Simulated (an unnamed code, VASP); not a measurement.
# Cross-check of MoP2SeS (2H-MoSSe under blue phosphorene, AC) between VASP and the unnamed code, part 2 of 2

Aim: how closely do two programs agree when they are given the same cell, functional and k mesh? Of the first pair: The structure shown is the start of the unnamed-code relaxation below; VASP solves that cell, so the two are compared at the walk's first step.

VASP 6.6.1 and the unnamed code.

So far: The structure; the unnamed code: relaxation, PBE with D3(BJ); VASP: single point, PBE with D3(BJ), start cell, pair 1.

## Step 4: Side by side

Known differences besides the potentials themselves: the unnamed code cuts the interaction across the vacuum, VASP repeats the sheet with a dipole correction (LDIPOL); the data sets hold 46 valence electrons in the unnamed code (on its default PAW (the set named soft_2) files) and 36 in VASP; the cutoff is 420 eV in the unnamed code and 400 eV in VASP. Total energies have different zeros and are not compared.

Forces (eV/Å; atoms numbered as in POSCAR):

| atom | unnamed code x, y, z | VASP x, y, z |
| --- | --- | --- |
| Se1 | 0.000, 0.000, 1.577 | 0.000, 0.000, 1.552 |
| Mo2 | 0.000, 0.000, -0.451 | 0.000, 0.000, -0.425 |
| S3 | 0.000, 0.000, -1.537 | 0.000, 0.000, -1.542 |
| P4 | 0.000, 0.000, 0.285 | 0.000, 0.000, 0.377 |
| P5 | 0.000, 0.000, 0.125 | 0.000, 0.000, 0.039 |

The forces differ by 34 meV/Å r.m.s., which is 5.8 % of the r.m.s. force of 0.584 eV/Å (both taken over all components). Where the cell holds vacuum, a pressure given here is an average over it and none of the material.

## Step 5: Other set-ups

Further runs change the set-up of one program: the unnamed code's method, potentials or start, or VASP's data sets, cutoff or form of LDA. The table gives that difference for each run.

| run | r.m.s. force difference (meV/Å) |
| --- | --- |
| as above | 34 |
| VASP with the data sets Se_sv_GW, Mo, S and P and a cutoff of 620 eV | 37 |

## Step 6: unnamed code: relaxation, PBE with D3(BJ)

This run makes the geometry at which the two programs are then compared.

The structure compared here is the end of the unnamed-code relaxation.

This is the run of step 2 again, met here at its other cell.

## Step 7: VASP: single point, PBE with D3(BJ), relaxed cell, pair 2

The same cell, functional, mesh and smearing now go to VASP, with its own data sets.

Contents of INCAR:

```
SYSTEM = MoP2SeS
PREC = Accurate
ENCUT = 400
EDIFF = 1E-06
NELM = 120
ISMEAR = -1
SIGMA = 0.05
LREAL = .FALSE.
ALGO = Normal
GGA = PE
IVDW = 12
NBANDS = 24
LASPH = .TRUE.
LORBIT = 11
LWAVE = .FALSE.
LCHARG = .FALSE.
ISIF = 2
LDIPOL = .TRUE.
IDIPOL = 3
DIPOL = 0.5 0.5 0.5
LVHAR = .TRUE.
GGA_COMPAT = .FALSE.
EFERMI = MIDGAP
NELMDL = -8
KPAR = 2
```

Contents of POSCAR:

```
MoP2SeS
1.0
    3.2279348113      0.0000000000      0.0000000000
   -1.6139674056      2.7954735483      0.0000000000
    0.0000000000      0.0000000000     46.4330713784
Se Mo S P
1 1 1 2
Direct
    0.3333333333      0.6666666667      0.4145149578
    1.0000000000      0.0000000000      0.4512468622
    0.3333333333      0.6666666667      0.4841652418
    0.3333333333      0.6666666667      0.5625868886
    1.0000000000      0.0000000000      0.5895311685
```

Contents of KPOINTS:

```
Automatic mesh
0
Gamma
12 12 1
0 0 0
```

PAW data sets: Se, Mo_sv, S and P (PBE family, release 64).

On the command line:

```
$ mpirun -np 2 vasp_std
```

Numbers of over 12 decimals in the logs are rounded to 6 here.

Output:

```text
[... set-up lines as in an earlier step ...]
 entering main loop
       N       E                     dE             d eps       ncg     rms          rms(c)
DAV:   1     0.217164714169E+03    0.21716E+03   -0.14348E+04  1216   0.901E+02
DAV:   2    -0.952590736847E+01   -0.22669E+03   -0.22052E+03  1360   0.206E+02
DAV:   3    -0.325033555869E+02   -0.22977E+02   -0.22842E+02  1216   0.646E+01
DAV:   4    -0.329313758861E+02   -0.42802E+00   -0.42529E+00  1240   0.102E+01
[...]
DAV:  25    -0.315701251576E+02   -0.39913E-05   -0.58537E-08   632   0.728E-04    0.439E-04
DAV:  26    -0.315701285209E+02   -0.33633E-05   -0.74772E-08   688   0.718E-04    0.322E-04
DAV:  27    -0.315701294575E+02   -0.93652E-06   -0.14501E-08   544   0.344E-04
   1 F= -.33182433E+02 E0= -.33182433E+02  d E =-.581773E-07
```

Parts of OUTCAR (step 7):

```text
 Edisp (eV)   -1.61230

  Total      -0.15225    -0.15225    -0.18528    -0.00000     0.00000     0.00000
  in kB      -0.58219    -0.58219    -0.70850    -0.00000     0.00000     0.00000
  external pressure =       -0.62 kB  Pullay stress =        0.00 kB

 POSITION                                       TOTAL-FORCE (eV/Angst)
 -----------------------------------------------------------------------------------
     -0.00000      1.86365     19.24720         0.000000      0.000000     -0.037375
      0.00000      0.00000     20.95278         0.000000      0.000000      0.043005
     -0.00000      1.86365     22.48128        -0.000000     -0.000000     -0.006934
     -0.00000      1.86365     26.12264        -0.000000     -0.000000      0.092532
      0.00000      0.00000     27.37374         0.000000     -0.000000     -0.091229
 -----------------------------------------------------------------------------------
    total drift:                                0.000000     -0.000000     -0.000752

  FREE ENERGIE OF THE ION-ELECTRON SYSTEM (eV)
  ---------------------------------------------------
  free  energy   TOTEN  =       -33.1824329992 eV

  energy  without entropy=      -33.1824329410  energy(sigma->0) =      -33.18243297

[... 1 part as in an earlier step ...]

[... 2 further parts left out ...]
[key lines of the parts left out:]
E-fermi :  -2.0384
```

## Step 8: Differences

What differs besides the data sets and the points named for the pairs above, as far as they apply: the data sets hold 46 valence electrons in the unnamed code (on its default PAW (the set named soft_2) files) and 36 in VASP. Total energies have different zeros and are not compared.

Compared:

| quantity | unnamed code | VASP | difference |
| --- | --- | --- | --- |
| gap on the k mesh (eV) | 1.437 | 1.448 | -0.012 |

Forces (eV/Å; atoms numbered as in POSCAR):

| atom | unnamed code x, y, z | VASP x, y, z |
| --- | --- | --- |
| Se1 | 0.000, 0.000, 0.000 | 0.000, 0.000, -0.037 |
| Mo2 | 0.000, 0.000, 0.000 | 0.000, 0.000, 0.043 |
| S3 | 0.000, 0.000, -0.001 | 0.000, 0.000, -0.007 |
| P4 | 0.000, 0.000, 0.000 | 0.000, 0.000, 0.093 |
| P5 | 0.000, 0.000, 0.000 | 0.000, 0.000, -0.091 |

The forces differ by 37 meV/Å r.m.s., where the r.m.s. force is 0.000 eV/Å in the unnamed code and 0.037 eV/Å in VASP: the atoms lie near their places of rest in the unnamed code, so a percentage would say little (all taken over all components). A gap on the mesh is an upper bound, since the band edges may lie between its points. Where the cell holds vacuum, a pressure given here is an average over it and none of the material.

## Step 9: Results

| Quantity | Value |
| --- | --- |
| r.m.s. force difference (single point, PBE with D3(BJ), start cell, pair 1) | 5.8 % of the r.m.s. force |
| r.m.s. force difference (single point, PBE with D3(BJ), relaxed cell, pair 2) | 37 meV/Å |

The r.m.s. force difference is 37 meV/Å (single point, PBE with D3(BJ), relaxed cell, pair 2), beyond the 12 meV/Å picked in this series as the mark of a large difference. The data sets hold unlike numbers of valence electrons (46 in the unnamed code and 36 in VASP), so part of the differences may come from the potentials. For single point, PBE with D3(BJ), start cell, pair 1, no further run moves any of the tabulated differences by more than a quarter of its size. What causes the difference of the single point, PBE with D3(BJ), relaxed cell, pair 2 pair stays open here. How closely two codes agree says nothing of how well the functional describes the real material.

[Lines on the potential files, build, host, timing and source positions are cut from VASP's logs without a mark.]

[Logs are printed without paths, hosts, clocks, repeated set-up lines and the standing remarks that a program may print on its own settings, such as how far it seeks lower states.]

[Hosts, paths, dates, database ids (printed as entryN), source tags and the programs' standing remarks are cut or masked in the printed files.]

[VASP runs that did not converge can be left out without a line of their own.]
